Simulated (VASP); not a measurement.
# CdP2C (P3m1) in VASP: notebook, part 2 of 2

VASP 6.6.1.

### Step 3. Single point, PBE

INCAR

```
SYSTEM = CdP2C
PREC = Accurate
ENCUT = 520
EDIFF = 1E-6
ISMEAR = -1
SIGMA = 0.02
LREAL = .False.
LASPH = .True.
NELM = 100
ALGO = Normal
ISIF = 2
LWAVE = .False.
LCHARG = .True.
GGA = PE
LELF = .True.
LVHAR = .True.
NBANDS = 21
```

KPOINTS

```
regular mesh
0
Gamma
  9 9 2
  0 0 0
```

POSCAR

```
CdP2C
1.0
    2.8780504675      0.0000000000      0.0000000000
   -1.4390252338      2.4924648183      0.0000000000
    0.0000000000      0.0000000000      8.9238033731
Cd C P
1 1 2
Direct
    0.3333333333      0.6666666667      0.0895394088
    0.6666666667      0.3333333333      0.5155916076
    0.3333333333      0.6666666667      0.4212765494
    0.6666666667      0.3333333333      0.7235924341
```

Potentials or basis: VASP PAW PBE potentials, release 64 (Cd, C, P).

Started as:

```bash
cat potpaw_PBE.64/Cd/POTCAR potpaw_PBE.64/C/POTCAR potpaw_PBE.64/P/POTCAR > POTCAR
mpirun -np 1 vasp_std > vasp.out
```

OUTCAR:

```text
SYSTEM = CdP2C
   PREC = Accurate
   ENCUT = 520
   EDIFF = 1E-6
   ISMEAR = -1
   LREAL = .False.
   LASPH = .True.
   NELM = 100
   ISIF = 2
   GGA = PE

 ion  position               nearest neighbor table
   1  0.333  0.667  0.090-   3 2.96
   2  0.667  0.333  0.516-   4 1.86   3 1.86   3 1.86   3 1.86
   3  0.333  0.667  0.421-   2 1.86   2 1.86   2 1.86   1 2.96
   4  0.667  0.333  0.724-   2 1.86

  LATTYP: Found a hexagonal cell.
 ALAT       =     2.8780504675
 C/A-ratio  =     3.1006417274

  Lattice vectors:

 A1 = (   2.8780504675,   0.0000000000,   0.0000000000)
 A2 = (  -1.4390252338,   2.4924648183,   0.0000000000)
 A3 = (   0.0000000000,   0.0000000000,   8.9238033731)

Analysis of symmetry for initial positions (statically):
=====================================================================
 Subroutine PRICEL returns:
 Original cell was already a primitive cell.

 Routine SETGRP: Setting up the symmetry group for a
 hexagonal supercell.

 Subroutine GETGRP returns: Found  6 space group operations
 (whereof  6 operations were pure point group operations)
 out of a pool of 24 trial point group operations.

The static configuration has the point symmetry C_3v.

Analysis of symmetry for dynamics (positions and initial velocities):
=====================================================================
 Subroutine PRICEL returns:
 Original cell was already a primitive cell.

 Routine SETGRP: Setting up the symmetry group for a
 hexagonal supercell.

 Subroutine GETGRP returns: Found  6 space group operations
 (whereof  6 operations were pure point group operations)
 out of a pool of 24 trial point group operations.

The dynamic configuration has the point symmetry C_3v.

 Subroutine INISYM returns: Found  6 space group operations
 (whereof  6 operations are pure point group operations),
 and found     1 'primitive' translations

----------------------------------------------------------------------------------------

                                     Primitive cell

  volume of cell :      64.0144

  direct lattice vectors                    reciprocal lattice vectors
     2.878050468  0.000000000  0.000000000     0.347457423  0.200604637  0.000000000
    -1.439025234  2.492464818  0.000000000     0.000000000  0.401209274  0.000000000
     0.000000000  0.000000000  8.923803373     0.000000000  0.000000000  0.112059842

  length of vectors
     2.878050468  2.878050468  8.923803373     0.401209274  0.401209274  0.112059842

  position of ions in fractional coordinates (direct lattice)
     0.333333333  0.666666667  0.089539409
     0.666666667  0.333333333  0.515591608
     0.333333333  0.666666667  0.421276549
     0.666666667  0.333333333  0.723592434

  ion indices of the primitive-cell ions
   primitive index   ion index
                 1           1
                 2           2
                 3           3
                 4           4

----------------------------------------------------------------------------------------

 KPOINTS: regular mesh

Automatic generation of k-mesh.
 Grid dimensions read from file:
 generate k-points for:    9    9    2

 Generating k-lattice:

  Cartesian coordinates                     Fractional coordinates (reciprocal lattice)
     0.038606380  0.022289404  0.000000000     0.111111111  0.000000000  0.000000000
     0.000000000  0.044578808  0.000000000     0.000000000  0.111111111  0.000000000
     0.000000000  0.000000000  0.056029921     0.000000000  0.000000000  0.500000000

  Length of vectors
     0.044578808  0.044578808  0.056029921

  Shift w.r.t. Gamma in fractional coordinates (k-lattice)
     0.000000000  0.000000000  0.000000000

 Subroutine IBZKPT returns following result:
 ===========================================

 Found     24 irreducible k-points:

 Following reciprocal coordinates:
            Coordinates               Weight
  0.000000  0.000000  0.000000      1.000000
  0.111111 -0.000000  0.000000      6.000000
  0.222222  0.000000  0.000000      6.000000
  0.333333 -0.000000  0.000000      6.000000
  0.444444  0.000000  0.000000      6.000000
  0.111111  0.111111  0.000000      6.000000
[... 16 lines left out ...]
  0.333333  0.222222  0.500000     12.000000
  0.333333  0.333333  0.500000      2.000000
   k-points           NKPTS =     24   k-points in BZ     NKDIM =     24   number of bands    NBANDS=     21
   number of dos      NEDOS =    301   number of ions     NIONS =      4
   total plane-waves  NPLWV =  40320
   dimension x,y,z NGX =    24 NGY =   24 NGZ =   70
   dimension x,y,z NGXF=    48 NGYF=   48 NGZF=  140
   ions per type =               1   1   2
   NGX,Y,Z   is equivalent  to a cutoff of  13.86, 13.86, 13.04 a.u.
   NGXF,Y,Z  is equivalent  to a cutoff of  27.73, 27.73, 26.08 a.u.
 SYSTEM =  CdP2C
   PREC   = accura    normal or accurate (medium, high low for compatibility)
   ISTART =      0    job   : 0-new  1-cont  2-samecut
   ICHARG =      2    charge: 1-file 2-atom 10-const
   ISPIN  =      1    spin polarized calculation?
   LNONCOLLINEAR =      F non collinear calculations
   LSORBIT =      F    spin-orbit coupling
   LASPH  =      T    aspherical Exc in radial PAW
   ENCUT  =  520.0 eV  38.22 Ry    6.18 a.u.   5.35  5.35 16.59*2*pi/ulx,y,z
   NELM   =    100;   NELMIN=  2; NELMDL= -5     # of ELM steps
   EDIFF  = 0.1E-05   stopping-criterion for ELM
   LREAL  =      F    real-space projection
   EDIFFG = 0.1E-04   stopping-criterion for IOM
   NSW    =      0    number of steps for IOM
   IBRION =     -1    ionic relax: 0-MD 1-quasi-New 2-CG
   NFREE  =      0    steps in history (QN), initial steepest desc. (CG)
   ISIF   =      2    stress and relaxation
   ISYM   =      2    0-nonsym 1-usesym 2-fastsym
   POTIM  = 0.5000    time-step for ionic-motion
   TEBEG  =    0.0;   TEEND  =   0.0 temperature during run
   PSTRESS=    0.0 pullay stress
   NELECT =      26.0000    total number of electrons
   NUPDOWN=      -1.0000    fix difference up-down
   EMIN   =  10.00;   EMAX   =-10.00  energy-range for DOS
   EFERMI =   0.00;   METHOD = LEGACY
   ISMEAR =    -1;   SIGMA  =   0.02  broadening in eV -4-tet -1-fermi 0-gaus
   EFERMI_NEDOS =   21; number of points for ismear=-14 and -15
   IALGO  =     38    algorithm
   IMIX   =      4    mixing-type and parameters
     AMIX     =   0.40;   BMIX     =  1.00
     AMIX_MAG =   1.60;   BMIX_MAG =  1.00
  volume/ion in A,a.u.               =      16.00       108.00
  Fermi-wavevector in a.u.,A,eV,Ry     =   1.212384  2.291073 19.998857  1.469875
  Thomas-Fermi vector in A             =   2.347870
   LORBIT       =      0    0 simple, 1 ext, 2 COOP (PROOUT), +10 PAW based schemes
   GGA     = PE    functional components
   LHFCALC =     F    Hartree Fock is set to
   AEXX    =    0.0000 exact exchange contribution
   IVDW    =     0    specifies the selected vdW correction
   LEPSILON=     F    determine dielectric tensor
   LRPA    =     F    only Hartree local field effects (RPA)
 non-spin polarized calculation
  energy-cutoff  :      520.00
  volume of cell :       64.01
 maximum number of plane-waves:      1755
 NGX is ok and might be reduce to    24
   NGX = 11   NGY = 11   NGZ = 33

 number of electron      26.0000002 magnetization

 Free energy of the ion-electron system (eV)
  ---------------------------------------------------
  ext. energy  EPLUGINS =         0.00000000
  ---------------------------------------------------
  free energy    TOTEN  =       -19.37449982 eV

  energy without entropy =      -19.37182657  energy(sigma->0) =      -19.37316319

 E-fermi :   6.0984     XC(G=0): -10.6584

 val. band max:        6.0864971561   @ k =   0.2222   0.0000   0.5000
 cond. band min:       6.1192335261   @ k =   0.3333   0.2222   0.0000
 fundamental gap:      0.0327363700
 Fermi energy:         6.0984393610

 k-point     1 :       0.0000    0.0000    0.0000
  band No.  band energies     occupation
      1     -12.7104      2.00000
      2      -7.6293      2.00000
      3      -3.6995      2.00000
      4      -3.0461      2.00000
      5      -3.0005      2.00000
      6      -3.0005      2.00000
[... 550 lines left out ...]
      5      -2.8974      2.00000
      6      -2.8386      2.00000
[... 13 lines left out ...]
     20      13.5380      0.00000
     21      13.9332      0.00000

------------------------ aborting loop because EDIFF is reached ----------------------------------------

  FORCE on cell =-STRESS in cart. coord.  units (eV):
  Direction    XX          YY          ZZ          XY          YZ          ZX
  --------------------------------------------------------------------------------------
  -------------------------------------------------------------------------------------
  Total        0.6510188      0.6510188      0.7422595     -0.0000000      0.0000000     -0.0000000
  in kB       16.2939605     16.2939605     18.5775690     -0.0000000      0.0000000     -0.0000000
  external PRESSURE =      17.0551634 kB  Pullay stress =       0.0000000 kB

 VOLUME and BASIS-vectors are now :
 -----------------------------------------------------------------------------
  energy-cutoff  :      520.00
  volume of cell :       64.01
      direct lattice vectors                 reciprocal lattice vectors
     2.878050468  0.000000000  0.000000000     0.347457423  0.200604637  0.000000000
    -1.439025234  2.492464818  0.000000000     0.000000000  0.401209274  0.000000000
     0.000000000  0.000000000  8.923803373     0.000000000  0.000000000  0.112059842

 POSITION                                       TOTAL-FORCE (eV/Angst)
 -----------------------------------------------------------------------------------
     -0.00000      1.66164      0.79903         0.000000      0.000000      0.033033
      1.43903      0.83082      4.60104        -0.000000     -0.000000      0.176904
     -0.00000      1.66164      3.75939        -0.000000      0.000000     -0.278026
      1.43903      0.83082      6.45720         0.000000      0.000000      0.068090
 -----------------------------------------------------------------------------------
    total drift:                               -0.000000     -0.000000     -0.000050

  FREE ENERGIE OF THE ION-ELECTRON SYSTEM (eV)
  ---------------------------------------------------
  free  energy   TOTEN  =       -19.3744998209 eV

  energy  without entropy=      -19.3718265683  energy(sigma->0) =      -19.37316319
```

stdout:

```text
POSCAR found type information on POSCAR CdC P
 POSCAR found :  3 types and       4 ions
 scaLAPACK will be used
 LDA part: xc-table for (Slater+PW92), standard interpolation
 POSCAR, INCAR and KPOINTS ok, starting setup
 FFT: planning ... GRIDC
 FFT: planning ... GRID_SOFT
 FFT: planning ... GRID
 WAVECAR not read
 entering main loop
```

Run time: 15 s. Hardware: 1 thread of Intel Xeon 6975P-C (Granite Rapids), shared host; peak memory 0.2 GiB.

Results:

- Free energy: -19.3745 eV
- Pressure: 1.7 GPa
- Largest force: 0.278 eV/Å
- Band gap on the k mesh: none (metal or under the smearing width)

Forces in eV/Å, atoms in the order of the input:
```
Cd   0.000  0.000  0.033
C    0.000  0.000  0.177
P    0.000  0.000 -0.278
P    0.000  0.000  0.068
```

### Step 4. Single point, PBE

INCAR

```
SYSTEM = CdP2C
  ALGO = Normal
  EDIFF = 1E-6
  ENCUT = 520
  GGA = PE
  ISIF = 2
  ISMEAR = -1
  LASPH = .TRUE.
  LCHARG = .TRUE.
  LELF = .TRUE.
  LREAL = .FALSE.
  LVHAR = .TRUE.
  LWAVE = .FALSE.
  NBANDS = 21
  NELM = 100
  PREC = Accurate
  SIGMA = 0.02
```

KPOINTS

```
k-points
0
G
  9 9 2
  0 0 0
```

POSCAR is that of step 3.

Potentials or basis: VASP PAW PBE potentials, release 64 (Cd, C, P).

Started as:

```bash
cat potpaw_PBE.64/Cd/POTCAR potpaw_PBE.64/C/POTCAR potpaw_PBE.64/P/POTCAR > POTCAR
mpirun -np 1 vasp_std > vasp.out
```

OUTCAR:

```text
SYSTEM = CdP2C
   EDIFF = 1E-6
   ENCUT = 520
   GGA = PE
   ISIF = 2
   ISMEAR = -1
   LASPH = .TRUE.
   LREAL = .FALSE.
   NELM = 100
   PREC = Accurate

 ion  position               nearest neighbor table
   1  0.333  0.667  0.090-   3 2.96
   2  0.667  0.333  0.516-   4 1.86   3 1.86   3 1.86   3 1.86
   3  0.333  0.667  0.421-   2 1.86   2 1.86   2 1.86   1 2.96
   4  0.667  0.333  0.724-   2 1.86

  LATTYP: Found a hexagonal cell.
 ALAT       =     2.8780504675
 C/A-ratio  =     3.1006417274

  Lattice vectors:

 A1 = (   2.8780504675,   0.0000000000,   0.0000000000)
 A2 = (  -1.4390252338,   2.4924648183,   0.0000000000)
 A3 = (   0.0000000000,   0.0000000000,   8.9238033731)

Analysis of symmetry for initial positions (statically):
=====================================================================
 Subroutine PRICEL returns:
 Original cell was already a primitive cell.

 Routine SETGRP: Setting up the symmetry group for a
 hexagonal supercell.

 Subroutine GETGRP returns: Found  6 space group operations
 (whereof  6 operations were pure point group operations)
 out of a pool of 24 trial point group operations.

The static configuration has the point symmetry C_3v.

Analysis of symmetry for dynamics (positions and initial velocities):
=====================================================================
 Subroutine PRICEL returns:
 Original cell was already a primitive cell.

 Routine SETGRP: Setting up the symmetry group for a
 hexagonal supercell.

 Subroutine GETGRP returns: Found  6 space group operations
 (whereof  6 operations were pure point group operations)
 out of a pool of 24 trial point group operations.

The dynamic configuration has the point symmetry C_3v.

 Subroutine INISYM returns: Found  6 space group operations
 (whereof  6 operations are pure point group operations),
 and found     1 'primitive' translations

[... 117 lines left out ...]
     AMIX_MAG =   1.60;   BMIX_MAG =  1.00
  volume/ion in A,a.u.               =      16.00       108.00
  Fermi-wavevector in a.u.,A,eV,Ry     =   1.212384  2.291073 19.998857  1.469875
  Thomas-Fermi vector in A             =   2.347870
   LORBIT       =      0    0 simple, 1 ext, 2 COOP (PROOUT), +10 PAW based schemes
   GGA     = PE    functional components
   LHFCALC =     F    Hartree Fock is set to
   AEXX    =    0.0000 exact exchange contribution
   IVDW    =     0    specifies the selected vdW correction
   LEPSILON=     F    determine dielectric tensor
   LRPA    =     F    only Hartree local field effects (RPA)
 non-spin polarized calculation
  energy-cutoff  :      520.00
  volume of cell :       64.01
 maximum number of plane-waves:      1755
 NGX is ok and might be reduce to    24
   NGX = 11   NGY = 11   NGZ = 33

 number of electron      26.0000002 magnetization

 Free energy of the ion-electron system (eV)
  ---------------------------------------------------
  ext. energy  EPLUGINS =         0.00000000
  ---------------------------------------------------
  free energy    TOTEN  =       -19.37449982 eV

  energy without entropy =      -19.37182657  energy(sigma->0) =      -19.37316319

 E-fermi :   6.0984     XC(G=0): -10.6584

 val. band max:        6.0864971561   @ k =   0.2222   0.0000   0.5000
 cond. band min:       6.1192335261   @ k =   0.3333   0.2222   0.0000
 fundamental gap:      0.0327363700
 Fermi energy:         6.0984393610

 k-point     1 :       0.0000    0.0000    0.0000
  band No.  band energies     occupation
      1     -12.7104      2.00000
      2      -7.6293      2.00000
      3      -3.6995      2.00000
      4      -3.0461      2.00000
      5      -3.0005      2.00000
      6      -3.0005      2.00000
[... 565 lines left out ...]
     20      13.5380      0.00000
     21      13.9332      0.00000

------------------------ aborting loop because EDIFF is reached ----------------------------------------

  FORCE on cell =-STRESS in cart. coord.  units (eV):
  Direction    XX          YY          ZZ          XY          YZ          ZX
  --------------------------------------------------------------------------------------
  -------------------------------------------------------------------------------------
  Total        0.6510188      0.6510188      0.7422595     -0.0000000      0.0000000     -0.0000000
  in kB       16.2939605     16.2939605     18.5775690     -0.0000000      0.0000000     -0.0000000
  external PRESSURE =      17.0551634 kB  Pullay stress =       0.0000000 kB

 VOLUME and BASIS-vectors are now :
 -----------------------------------------------------------------------------
  energy-cutoff  :      520.00
  volume of cell :       64.01
      direct lattice vectors                 reciprocal lattice vectors
     2.878050468  0.000000000  0.000000000     0.347457423  0.200604637  0.000000000
    -1.439025234  2.492464818  0.000000000     0.000000000  0.401209274  0.000000000
     0.000000000  0.000000000  8.923803373     0.000000000  0.000000000  0.112059842

 POSITION                                       TOTAL-FORCE (eV/Angst)
 -----------------------------------------------------------------------------------
     -0.00000      1.66164      0.79903         0.000000      0.000000      0.033033
      1.43903      0.83082      4.60104        -0.000000     -0.000000      0.176904
     -0.00000      1.66164      3.75939        -0.000000      0.000000     -0.278026
      1.43903      0.83082      6.45720         0.000000      0.000000      0.068090
 -----------------------------------------------------------------------------------
    total drift:                               -0.000000     -0.000000     -0.000050

  FREE ENERGIE OF THE ION-ELECTRON SYSTEM (eV)
  ---------------------------------------------------
  free  energy   TOTEN  =       -19.3744998209 eV

  energy  without entropy=      -19.3718265683  energy(sigma->0) =      -19.37316319
```

stdout:

```text
POSCAR found type information on POSCAR CdC P
 POSCAR found :  3 types and       4 ions
 scaLAPACK will be used
 LDA part: xc-table for (Slater+PW92), standard interpolation
 POSCAR, INCAR and KPOINTS ok, starting setup
 FFT: planning ... GRIDC
 FFT: planning ... GRID_SOFT
 FFT: planning ... GRID
 WAVECAR not read
 entering main loop
```

Wall time 15 s (1 thread of Intel Xeon 6975P-C (Granite Rapids), shared host); peak memory 0.2 GiB.

Results:

| Property | Result |
| --- | --- |
| Free energy | -19.3745 eV |
| Pressure | 1.7 GPa |
| Largest force | 0.278 eV/Å |
| Band gap on the k mesh | none (metal or under the smearing width) |

Forces in eV/Å, atoms in the order of the input:
```
Cd   0.000  0.000  0.033
C    0.000  0.000  0.177
P    0.000  0.000 -0.278
P    0.000  0.000  0.068
```

### Step 5. Single point, PBE

INCAR

```
ALGO     = Normal         # electronic algorithm
EDIFF    = 1E-7           # SCF threshold, eV
ENCUT    = 520            # plane-wave cutoff, eV
GGA      = PE             # functional
ISIF     = 2              # what is computed and relaxed
ISMEAR   = 1              # smearing method
LASPH    = True           # aspherical terms in the spheres
LCHARG   = True           # write CHGCAR
LELF     = True           # ELF
LREAL    = False          # projectors in reciprocal space
LVHAR    = True         
LWAVE    = False          # write WAVECAR
NBANDS   = 21             # bands
NELM     = 100            # most SCF steps
PREC     = Accurate       # precision mode
SIGMA    = 0.5            # smearing width, eV
```

KPOINTS

```
k-points
0
Gamma
  9 9 2
```

POSCAR is that of step 4.

Started as:

```bash
cat potpaw_PBE.64/Cd/POTCAR potpaw_PBE.64/C/POTCAR potpaw_PBE.64/P/POTCAR > POTCAR
mpirun -np 1 vasp_std > vasp.out
```

Run time: 16 s. Hardware: 1 thread of Intel Xeon 6975P-C (Granite Rapids), shared host; peak memory 0.19 GiB.

The run converged. Its results:

| Item | Value |
| --- | --- |
| Free energy | -19.3736 eV |
| Pressure | 1.7 GPa |
| Largest force | 0.291 eV/Å |
| Band gap on the k mesh | none (metal or under the smearing width) |

Forces in eV/Å, atoms in the order of the input:
```
Cd   0.000  0.000  0.028
C    0.000  0.000  0.175
P    0.000  0.000 -0.291
P    0.000  0.000  0.088
```

Stress tensor (GPa, compression positive):
```
1.39 0.00 0.00
0.00 1.39 0.00
0.00 0.00 2.22
```

Levels at points of the mesh, in eV from the Fermi level:
```tsv
k point	band 9	band 10	band 11	band 12	band 13	band 14	band 15	band 16	band 17	band 18
(0.00, 0.00, 0.00)	-5.91	-4.36	-3.10	-3.10	2.04	3.61	3.62	3.62	3.97	4.99
(0.00, 0.00, 0.50)	-7.10	-3.10	-3.10	-2.61	-0.10	3.62	3.62	3.86	5.00	5.00
```

### Step 6. The runs side by side

| level | k mesh | smearing | exchange at q = 0 | grid for exact exchange (PRECFOCK) | screening parameter | mesh quality | gap on the mesh (eV) | pressure (GPa) | largest force (eV/Å) |
| --- | --- | --- | --- | --- | --- | --- | --- | --- | --- |
| HSE06 | 6 × 6 × 2 | fermi-dirac 0.02 eV | truncated | Normal | 0.2079 1/A | coarse | none | -0.6 | 0.35 |
| PBE | 9 × 9 × 2 | fermi-dirac 0.02 eV | - | - | - | not flagged | none | 1.7 | 0.28 |
| PBE | 9 × 9 × 2 | methfessel-paxton 0.5 eV | - | - | - | not flagged | none | 1.7 | 0.29 |

Alike in all rows: task single point; potentials or basis VASP PAW PBE potentials, release 64 (Cd, C, P); no spin polarisation; cell as given; cutoff (eV) 520.

Caveats: some runs use coarse meshes; the PAW data sets were made with another functional, which shifts forces and pressure a little (some runs).

Total energies depend on the potentials used, so only differences within one code and one set of settings carry meaning.
